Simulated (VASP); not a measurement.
VASP runs on Al$_{3}$Sc (L1_2) share one base input (PBE GGA, plane waves, VASP's PBE PAW potentials (set 64)) and change the settings named in each case.

### INCAR
```
SYSTEM=Al3Sc
PREC=Accurate; ENCUT=400; LREAL=F
LASPH=T
EDIFF=1E-6; NELM=100; ALGO=Normal
LMAXMIX=4
ISMEAR=1; SIGMA=0.1
GGA=PE
ISIF=2
LWAVE=F; LCHARG=F
```

**POSCAR**
```
Al3Sc
1
    4.1380510000     0.0000000000     0.0000000000
    0.0000000000     4.0999910000     0.0000000000
    0.0000000000     0.0000000000     4.1803850000
Sc Al
1 3
Direct
  0.0000000000   0.0000000000   0.0000000000
  0.0000000000   0.5000000000   0.5000000000
  0.5000000000   0.0000000000   0.5000000000
  0.5206350000   0.5000000000   0.0000000000
```

KPOINTS:
```
Automatic mesh
0
Gamma
7 7 7
0 0 0
```

POTCAR, in this order: Sc_sv Al (PBE.64 set). Program: vasp_std.

```tsv
change	E(σ→0) (eV/atom)	largest force (eV/Å)	−TS (eV)
base run	-4.8147	0.506	-0.0006
ISMEAR = 0, NELECT = 19.5, SIGMA = 0.05	-5.6605	0.487	-0.0013
ISMEAR = 0, NELECT = 19.9, SIGMA = 0.05	-4.9852	0.506	-0.0035
ISMEAR = 0, NELECT = 19.98, SIGMA = 0.05	-4.8489	0.506	-0.0026
ISMEAR = 0, NELECT = 20.02, SIGMA = 0.05	-4.7806	0.506	-0.0021
ISMEAR = 0, NELECT = 20.1, SIGMA = 0.05	-4.6432	0.503	-0.0010
ISMEAR = 0, NELECT = 20.5, SIGMA = 0.05	-3.9337	0.491	-0.0014
```
The −TS column doesn't show a trend with charge: the base run uses another smearing scheme and width than the charged cells, and with 0.05 eV smearing on a 7×7×7 mesh the term depends on the few levels that happen to lie near the Fermi level.

The neutral cell has 20 electrons. Charged cells carry a uniform compensating background, and their total energies depend on the arbitrary zero of the mean electrostatic potential, so differences from the neutral cell are not ionisation energies or electron affinities.

Left out are runs that ran out of time, are held back, or changed the cell or the kind of run, fixed moments of cells without a moment, rows past the twelfth, gaps on odd meshes, pressures of charged cells and columns that move by less than the noise.

The compound is Al3Sc in the L1_2 structure. The cell was not relaxed at this level, it is distorted from the ideal structure.
